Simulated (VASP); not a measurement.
A convergence study with VASP on Mg₂Sn (antifluorite): a few settings are varied, all else stays as given below, so the limit is that of these other settings. The cell's lengths are 1 % over those of the tabulated start and one atom is moved, so it is off equilibrium.

```xyz
3
Lattice="0.0000 3.4138 3.4138 3.4138 0.0000 3.4138 3.4138 3.4138 0.0000" Properties=species:S:1:pos:R:3 pbc="T T T"
Mg     1.7069     1.7069     1.7069
Mg     5.1207     5.1207     5.1207
Sn     0.0606     0.0000     0.0000
```

Computed with PBE GGA, VASP's PBE PAW potentials (set 64) (plane waves; VASP). The last row used: LREAL = Auto, 600 eV cut-off, 4×4×4 Γ-centred mesh, Gaussian smearing of 0.050 eV, potentials Mg Sn_d.

| setting | E (eV/atom) | pressure (GPa) | plane waves |
|---|---|---|---|
| ENCUT = 300, LREAL = .FALSE., PREC = Normal | -2.4154 | -0.35 | 960 |
| ENCUT = 400, LREAL = .FALSE., PREC = Normal | -2.4151 | -0.23 | 1459 |
| ENCUT = 500, LREAL = .FALSE., PREC = Normal | -2.4151 | -0.23 | 2044 |
| ENCUT = 600, LREAL = .FALSE., PREC = Normal | -2.4152 | -0.22 | 2685 |
| ENCUT = 500, LREAL = .FALSE., PREC = Accurate | -2.4151 | -0.22 | 2044 |
| ENCUT = 600, LREAL = .FALSE., PREC = Accurate | -2.4152 | -0.21 | 2685 |
| ENCUT = 300, LREAL = Auto, PREC = Normal | -2.4156 | -0.35 | 960 |
| ENCUT = 400, LREAL = Auto, PREC = Normal | -2.4153 | [?] | 1459 |
| ENCUT = 500, LREAL = Auto, PREC = Normal | -2.4162 | -0.20 | 2044 |
| ENCUT = 600, LREAL = Auto, PREC = Normal | [?] | [?] | 2685 |
| ENCUT = 300, LREAL = Auto, PREC = Accurate | -2.4157 | -0.37 | 960 |
| ENCUT = 400, LREAL = Auto, PREC = Accurate | -2.4152 | -0.20 | 1459 |
| ENCUT = 500, LREAL = Auto, PREC = Accurate | -2.4153 | -0.22 | 2044 |
| ENCUT = 600, LREAL = Auto, PREC = Accurate | -2.4160 | -0.20 | 2685 |

Q: Some entries are withheld; supply them.

A: 
- ENCUT = 400, LREAL = Auto, PREC = Normal, pressure (GPa): -0.25
- ENCUT = 600, LREAL = Auto, PREC = Normal, E (eV/atom): -2.4159
- ENCUT = 600, LREAL = Auto, PREC = Normal, pressure (GPa): -0.19

Left out are rungs that failed or repeat a setting and relaxations that didn't move; long series are thinned to 24 rows.

The compound is Mg2Sn in the antifluorite structure. The cell was not relaxed at this level, it is distorted from the ideal structure.
